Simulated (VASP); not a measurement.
# ReBiS3 (Pm-3m) in VASP: further runs

The runs below take ReBiS3 through single point, relaxation of cell and atoms, with PBEsol.

Everything below comes from runs of VASP 6.6.1. Logs are shortened: lines on timing, memory, paths and dates and some standing lists are left out, and cuts for length are marked.

## 1. The structure

The structure is cubic, space group Pm-3m (No. 221). Conventional cell: a = 4.620 Å, b = 4.620 Å, c = 4.620 Å, α = 90.00°, β = 90.00°, γ = 90.00°. Bi (site symmetry m-3m) is surrounded by 12 S at 3.27 Å. Around Re (site symmetry m-3m) lie 6 S at 2.31 Å. S (site symmetry 4/mmm) has 2 Re at 2.31 Å as nearest neighbours.

The cell was built by a generator and needn't be a form met in nature.

## 2. Single point, PBEsol

File INCAR:

```
PREC = Accurate
ENCUT = 520
EDIFF = 1E-6
ISMEAR = -1
SIGMA = 0.02
LREAL = F
LASPH = T
NELM = 80
ALGO = Normal
ISIF = 2
LWAVE = F
LCHARG = F
GGA = PS
NBANDS = 28
```

File KPOINTS:

```
regular mesh
0
Gamma
  4 4 4
```

File POSCAR:

```
ReBiS3
1.0
    4.6198303439      0.0000000000      0.0000000000
    0.0000000000      4.6198303439      0.0000000000
    0.0000000000      0.0000000000      4.6198303439
Bi Re S
1 1 3
Direct
    0.0000000000      0.0000000000      0.0000000000
    0.5000000000      0.5000000000      0.5000000000
    0.5000000000      0.5000000000      0.0000000000
    0.5000000000      0.0000000000      0.5000000000
    0.0000000000      0.5000000000      0.5000000000
```

Potentials or basis: VASP PAW PBE potentials, release 64 (Bi_d, Re, S).

Run with:

```console
$ cat potpaw_PBE.64/Bi_d/POTCAR potpaw_PBE.64/Re/POTCAR potpaw_PBE.64/S/POTCAR > POTCAR
$ mpirun -np 1 vasp_std > vasp.out
```

OUTCAR:

```text
PREC = Accurate
   ENCUT = 520
   EDIFF = 1E-6
   ISMEAR = -1
   LREAL = F
   LASPH = T
   NELM = 80
   ISIF = 2
   GGA = PS

 ion  position               nearest neighbor table
   1  0.000  0.000  0.000-   3 3.27   4 3.27   5 3.27   4 3.27   5 3.27   3 3.27   5 3.27   5 3.27
                             3 3.27   4 3.27   4 3.27   3 3.27
   2  0.500  0.500  0.500-   3 2.31   4 2.31   5 2.31   3 2.31   4 2.31   5 2.31
   3  0.500  0.500  0.000-   2 2.31   2 2.31   1 3.27   1 3.27   1 3.27   1 3.27
   4  0.500  0.000  0.500-   2 2.31   2 2.31   1 3.27   1 3.27   1 3.27   1 3.27
   5  0.000  0.500  0.500-   2 2.31   2 2.31   1 3.27   1 3.27   1 3.27   1 3.27

  LATTYP: Found a simple cubic cell.
 ALAT       =     4.6198303439

  Lattice vectors:

 A1 = (   4.6198303439,   0.0000000000,   0.0000000000)
 A2 = (   0.0000000000,   4.6198303439,   0.0000000000)
 A3 = (   0.0000000000,   0.0000000000,   4.6198303439)

Analysis of symmetry for initial positions (statically):
=====================================================================
 Subroutine PRICEL returns:
 Original cell was already a primitive cell.

 Routine SETGRP: Setting up the symmetry group for a
 simple cubic supercell.

 Subroutine GETGRP returns: Found 48 space group operations
 (whereof 48 operations were pure point group operations)
 out of a pool of 48 trial point group operations.

The static configuration has the point symmetry O_h .

Analysis of symmetry for dynamics (positions and initial velocities):
=====================================================================
 Subroutine PRICEL returns:
 Original cell was already a primitive cell.

 Routine SETGRP: Setting up the symmetry group for a
 simple cubic supercell.

 Subroutine GETGRP returns: Found 48 space group operations
 (whereof 48 operations were pure point group operations)
 out of a pool of 48 trial point group operations.

The dynamic configuration has the point symmetry O_h .

 Subroutine INISYM returns: Found 48 space group operations
 (whereof 48 operations are pure point group operations),
 and found     1 'primitive' translations

----------------------------------------------------------------------------------------

                                     Primitive cell

  volume of cell :      98.6003

  direct lattice vectors                    reciprocal lattice vectors
     4.619830344  0.000000000  0.000000000     0.216458165  0.000000000  0.000000000
     0.000000000  4.619830344  0.000000000     0.000000000  0.216458165  0.000000000
     0.000000000  0.000000000  4.619830344     0.000000000  0.000000000  0.216458165

  length of vectors
     4.619830344  4.619830344  4.619830344     0.216458165  0.216458165  0.216458165

  position of ions in fractional coordinates (direct lattice)
     0.000000000  0.000000000  0.000000000
     0.500000000  0.500000000  0.500000000
     0.500000000  0.500000000  0.000000000
     0.500000000  0.000000000  0.500000000
     0.000000000  0.500000000  0.500000000

  ion indices of the primitive-cell ions
   primitive index   ion index
                 1           1
                 2           2
                 3           3
                 4           4
                 5           5

----------------------------------------------------------------------------------------

 KPOINTS: regular mesh

Automatic generation of k-mesh.
 Grid dimensions read from file:
 generate k-points for:    4    4    4

 Generating k-lattice:

  Cartesian coordinates                     Fractional coordinates (reciprocal lattice)
     0.054114541  0.000000000  0.000000000     0.250000000  0.000000000  0.000000000
     0.000000000  0.054114541  0.000000000     0.000000000  0.250000000  0.000000000
     0.000000000  0.000000000  0.054114541     0.000000000  0.000000000  0.250000000

  Length of vectors
     0.054114541  0.054114541  0.054114541

  Shift w.r.t. Gamma in fractional coordinates (k-lattice)
     0.000000000  0.000000000  0.000000000

 Subroutine IBZKPT returns following result:
 ===========================================

 Found     10 irreducible k-points:

 Following reciprocal coordinates:
            Coordinates               Weight
  0.000000  0.000000  0.000000      1.000000
  0.250000  0.000000  0.000000      6.000000
  0.500000  0.000000  0.000000      3.000000
  0.250000  0.250000  0.000000     12.000000
  0.500000  0.250000  0.000000     12.000000
  0.500000  0.500000  0.000000      3.000000
  0.250000  0.250000  0.250000      8.000000
  0.500000  0.250000  0.250000     12.000000
  0.500000  0.500000  0.250000      6.000000
  0.500000  0.500000  0.500000      1.000000
   k-points           NKPTS =     10   k-points in BZ     NKDIM =     10   number of bands    NBANDS=     28
   number of dos      NEDOS =    301   number of ions     NIONS =      5
   total plane-waves  NPLWV =  46656
   dimension x,y,z NGX =    36 NGY =   36 NGZ =   36
   dimension x,y,z NGXF=    72 NGYF=   72 NGZF=   72
   ions per type =               1   1   3
   NGX,Y,Z   is equivalent  to a cutoff of  12.95, 12.95, 12.95 a.u.
   NGXF,Y,Z  is equivalent  to a cutoff of  25.91, 25.91, 25.91 a.u.
 SYSTEM =  unknown system
   PREC   = accura    normal or accurate (medium, high low for compatibility)
   ISTART =      0    job   : 0-new  1-cont  2-samecut
   ICHARG =      2    charge: 1-file 2-atom 10-const
   ISPIN  =      1    spin polarized calculation?
   LNONCOLLINEAR =      F non collinear calculations
   LSORBIT =      F    spin-orbit coupling
   LASPH  =      T    aspherical Exc in radial PAW
   ENCUT  =  520.0 eV  38.22 Ry    6.18 a.u.   8.59  8.59  8.59*2*pi/ulx,y,z
   NELM   =     80;   NELMIN=  2; NELMDL= -5     # of ELM steps
   EDIFF  = 0.1E-05   stopping-criterion for ELM
   LREAL  =      F    real-space projection
[... 7 lines left out ...]
   TEBEG  =    0.0;   TEEND  =   0.0 temperature during run
   PSTRESS=    0.0 pullay stress
   NELECT =      40.0000    total number of electrons
   NUPDOWN=      -1.0000    fix difference up-down
   EMIN   =  10.00;   EMAX   =-10.00  energy-range for DOS
   EFERMI =   0.00;   METHOD = LEGACY
   ISMEAR =    -1;   SIGMA  =   0.02  broadening in eV -4-tet -1-fermi 0-gaus
   EFERMI_NEDOS =   21; number of points for ismear=-14 and -15
   IALGO  =     38    algorithm
   IMIX   =      4    mixing-type and parameters
     AMIX     =   0.40;   BMIX     =  1.00
     AMIX_MAG =   1.60;   BMIX_MAG =  1.00
  volume/ion in A,a.u.               =      19.72       133.08
  Fermi-wavevector in a.u.,A,eV,Ry     =   1.211906  2.290170 19.983084  1.468715
  Thomas-Fermi vector in A             =   2.347406
   LORBIT       =      0    0 simple, 1 ext, 2 COOP (PROOUT), +10 PAW based schemes
   GGA     = PS    functional components
   LHFCALC =     F    Hartree Fock is set to
   AEXX    =    0.0000 exact exchange contribution
   IVDW    =     0    specifies the selected vdW correction
   LEPSILON=     F    determine dielectric tensor
   LRPA    =     F    only Hartree local field effects (RPA)
 non-spin polarized calculation
  energy-cutoff  :      520.00
  volume of cell :       98.60
 maximum number of plane-waves:      2680
 NGX is ok and might be reduce to    36
   NGX = 17   NGY = 17   NGZ = 17

 number of electron      39.9999987 magnetization

 Free energy of the ion-electron system (eV)
  ---------------------------------------------------
  ext. energy  EPLUGINS =         0.00000000
  ---------------------------------------------------
  free energy    TOTEN  =       -29.86895364 eV

  energy without entropy =      -29.85806027  energy(sigma->0) =      -29.86350696

 E-fermi :   6.9636     XC(G=0): -10.9920

 val. band max:        6.9463131735   @ k =   0.5000   0.2500   0.0000
 cond. band min:       7.0487941374   @ k =   0.5000   0.2500   0.2500
 fundamental gap:      0.1024809639
 Fermi energy:         6.9636004828

 k-point     1 :       0.0000    0.0000    0.0000
  band No.  band energies     occupation
      1     -16.2422      2.00000
      2     -16.2422      2.00000
      3     -16.2346      2.00000
      4     -16.2346      2.00000
      5     -16.2346      2.00000
      6      -8.2870      2.00000
[... 20 lines left out ...]
     27      10.7110      0.00000
     28      11.5945      0.00000

 k-point     2 :       0.2500    0.0000    0.0000
  band No.  band energies     occupation
      1     -16.2417      2.00000
      2     -16.2386      2.00000
      3     -16.2360      2.00000
      4     -16.2360      2.00000
      5     -16.2346      2.00000
      6      -7.9550      2.00000
[... 20 lines left out ...]
     27      12.1285      0.00000
     28      12.7682      0.00000

 k-point     3 :       0.5000    0.0000    0.0000
  band No.  band energies     occupation
      1     -16.2412      2.00000
      2     -16.2372      2.00000
      3     -16.2372      2.00000
      4     -16.2348      2.00000
      5     -16.2345      2.00000
      6      -7.4326      2.00000
[... 20 lines left out ...]
     27      14.3440      0.00000
     28      14.5482      0.00000

 k-point     4 :       0.2500    0.2500    0.0000
  band No.  band energies     occupation
      1     -16.2398      2.00000
      2     -16.2377      2.00000
      3     -16.2364      2.00000
      4     -16.2359      2.00000
      5     -16.2359      2.00000
      6      -7.6241      2.00000
[... 20 lines left out ...]
     27      13.3328      0.00000
     28      13.3756      0.00000

 k-point     5 :       0.5000    0.2500    0.0000
  band No.  band energies     occupation
      1     -16.2395      2.00000
      2     -16.2389      2.00000
      3     -16.2372      2.00000
      4     -16.2358      2.00000
      5     -16.2331      2.00000
      6      -7.1162      2.00000
[... 20 lines left out ...]
     27      14.5786      0.00000
     28      14.6149      0.00000

 k-point     6 :       0.5000    0.5000    0.0000
  band No.  band energies     occupation
      1     -16.2419      2.00000
      2     -16.2376      2.00000
      3     -16.2371      2.00000
      4     -16.2371      2.00000
      5     -16.2306      2.00000
      6      -6.7149      2.00000
[... 20 lines left out ...]
     27      13.7873      0.00000
     28      14.8418      0.00000

 k-point     7 :       0.2500    0.2500    0.2500
  band No.  band energies     occupation
      1     -16.2377      2.00000
      2     -16.2376      2.00000
      3     -16.2376      2.00000
      4     -16.2360      2.00000
      5     -16.2360      2.00000
      6      -7.2876      2.00000
[... 20 lines left out ...]
     27      13.4751      0.00000
     28      13.9431      0.00000

 k-point     8 :       0.5000    0.2500    0.2500
  band No.  band energies     occupation
      1     -16.2395      2.00000
      2     -16.2392      2.00000
      3     -16.2375      2.00000
      4     -16.2358      2.00000
      5     -16.2324      2.00000
      6      -6.7725      2.00000
[... 20 lines left out ...]
     27      14.7430      0.00000
     28      14.9958      0.00000

 k-point     9 :       0.5000    0.5000    0.2500
  band No.  band energies     occupation
      1     -16.2415      2.00000
      2     -16.2392      2.00000
      3     -16.2392      2.00000
      4     -16.2339      2.00000
      5     -16.2304      2.00000
      6      -6.3237      2.00000
[... 20 lines left out ...]
     27      13.7734      0.00000
     28      13.9865      0.00000

 k-point    10 :       0.5000    0.5000    0.5000
  band No.  band energies     occupation
      1     -16.2412      2.00000
      2     -16.2412      2.00000
      3     -16.2412      2.00000
      4     -16.2302      2.00000
      5     -16.2302      2.00000
      6      -5.8166      2.00000
[... 20 lines left out ...]
     27      12.8212      0.00000
     28      14.8645      0.00000

------------------------ aborting loop because EDIFF is reached ----------------------------------------

  FORCE on cell =-STRESS in cart. coord.  units (eV):
  Direction    XX          YY          ZZ          XY          YZ          ZX
  --------------------------------------------------------------------------------------
  -------------------------------------------------------------------------------------
  Total        0.4319793      0.4319793      0.4319793     -0.0000000      0.0000000     -0.0000000
  in kB        7.0193258      7.0193258      7.0193258     -0.0000000      0.0000000     -0.0000000
  external PRESSURE =       7.0193258 kB  Pullay stress =       0.0000000 kB

 VOLUME and BASIS-vectors are now :
 -----------------------------------------------------------------------------
  energy-cutoff  :      520.00
  volume of cell :       98.60
      direct lattice vectors                 reciprocal lattice vectors
     4.619830344  0.000000000  0.000000000     0.216458165  0.000000000  0.000000000
     0.000000000  4.619830344  0.000000000     0.000000000  0.216458165  0.000000000
     0.000000000  0.000000000  4.619830344     0.000000000  0.000000000  0.216458165

 POSITION                                       TOTAL-FORCE (eV/Angst)
 -----------------------------------------------------------------------------------
      0.00000      0.00000      0.00000         0.000000      0.000000      0.000000
      2.30992      2.30992      2.30992         0.000000      0.000000      0.000000
      2.30992      2.30992      0.00000         0.000000      0.000000      0.000000
      2.30992      0.00000      2.30992         0.000000      0.000000      0.000000
      0.00000      2.30992      2.30992         0.000000      0.000000      0.000000
 -----------------------------------------------------------------------------------
    total drift:                                0.000000      0.000000      0.000000

  FREE ENERGIE OF THE ION-ELECTRON SYSTEM (eV)
  ---------------------------------------------------
  free  energy   TOTEN  =       -29.8689536445 eV

  energy  without entropy=      -29.8580602676  energy(sigma->0) =      -29.86350696
```

It took 28 s on 1 thread of Intel Xeon Platinum 8259CL at 2.50GHz (Skylake/Cascade Lake), shared host; peak memory 0.21 GiB.

What came out:

```yaml
Free_energy: -29.8690 eV
Pressure: 0.7 GPa
Band_gap_on_the_k_mesh: none (metal or under the smearing width)
```

Caveat: the PAW data sets were made with another functional, which shifts forces and pressure a little; spin-orbit coupling is left out, which moves the levels of the heavy elements.

## 3. Relaxation of cell and atoms, PBEsol

This run uses another cell than the first one, of 29.38 Å³/atom, 1.490 times its volume.

File INCAR:

```
SYSTEM = ReBiS3
PREC = Accurate
ENCUT = 600
EDIFF = 1E-7
ISMEAR = -1
SIGMA = 0.02
LREAL = .FALSE.
LASPH = .TRUE.
NELM = 60
ALGO = Normal
ISIF = 3
LWAVE = .FALSE.
LCHARG = .FALSE.
GGA = PS
IBRION = 2
NSW = 100
EDIFFG = -0.01
```

File KPOINTS:

```
regular mesh
0
G
  4 4 4
  0 0 0
```

POSCAR, as its differences from that of step 2:

```diff
@@ -2,5 +2,5 @@
 1.0
-    4.6198303439      0.0000000000      0.0000000000
-    0.0000000000      4.6198303439      0.0000000000
-    0.0000000000      0.0000000000      4.6198303439
+    5.2767000000      0.0000000000      0.0000000000
+    0.0000000000      5.2767000000      0.0000000000
+    0.0000000000      0.0000000000      5.2767000000
 Bi Re S
```

Potentials or basis: VASP PAW PBE potentials, release 64 (Bi_d, Re, S).

Run with:

```console
$ cat potpaw_PBE.64/Bi_d/POTCAR potpaw_PBE.64/Re/POTCAR potpaw_PBE.64/S/POTCAR > POTCAR
$ mpirun -np 1 vasp_std > vasp.out
```

It took 3.6 min on 1 thread of Intel Xeon Platinum 8259CL at 2.50GHz (Skylake/Cascade Lake), shared host; peak memory 0.3 GiB.

Results (log left out):

* Free energy: -29.8746 eV
* Relaxed volume: 19.84 Å³/atom
* Relaxed cell: a = 4.629 Å, b = 4.629 Å, c = 4.629 Å, α = 90.00°, β = 90.00°, γ = 90.00°
* Space group after relaxing (to 0.05 Å): Pm-3m (No. 221)
* Energy gained by relaxing: 818.4 meV/atom
* Ionic steps: 6
* Pressure after relaxing: 0.0 GPa
* Band gap on the k mesh: none (metal or under the smearing width)

Step by step:
| step | energy change (eV) | largest force (eV/Å) | pressure (GPa) | volume (Å³) |
| --- | --- | --- | --- | --- |
| 1 | 0.0000 | 0.0000 | -18.74 | 146.92 |
| 2 | -3.0878 | 0.0000 | 26.58 | 85.28 |
| 3 | -4.0899 | 0.0000 | -0.91 | 99.95 |
| 4 | -4.0920 | 0.0000 | 0.10 | 99.13 |
| 5 | -4.0920 | 0.0000 | -0.11 | 99.30 |
| 6 | -4.0920 | 0.0000 | 0.00 | 99.20 |

Final structure:
```
Bi Re S
1.0
     4.62925    0.00000    0.00000
     0.00000    4.62925    0.00000
     0.00000    0.00000    4.62925
Bi Re S
1 1 3
Direct
  0.00000 0.00000 0.00000
  0.50000 0.50000 0.50000
  0.50000 0.50000 0.00000
  0.50000 0.00000 0.50000
  0.00000 0.50000 0.50000
```

Levels at points of the mesh, in eV from the Fermi level:
```csv
k point,band 17,band 18,band 19,band 20,band 21,band 22,band 23,band 24
"(0.00, 0.00, 0.00)",-2.04,-2.04,-1.63,-1.63,-1.63,0.17,0.17,2.84
"(0.50, 0.00, 0.00)",-2.16,-1.41,-1.41,-0.74,0.23,0.23,0.23,1.89
"(0.50, 0.50, 0.00)",-3.58,-0.44,-0.39,0.98,1.02,1.02,1.37,2.10
"(0.50, 0.50, 0.50)",-0.39,-0.39,-0.04,-0.04,-0.04,4.09,4.09,4.09
```

Caveat: the volume moved by over 15 % at a fixed basis, so the end points are rough; the PAW data sets were made with another functional, which shifts forces and pressure a little; spin-orbit coupling is left out, which moves the levels of the heavy elements.
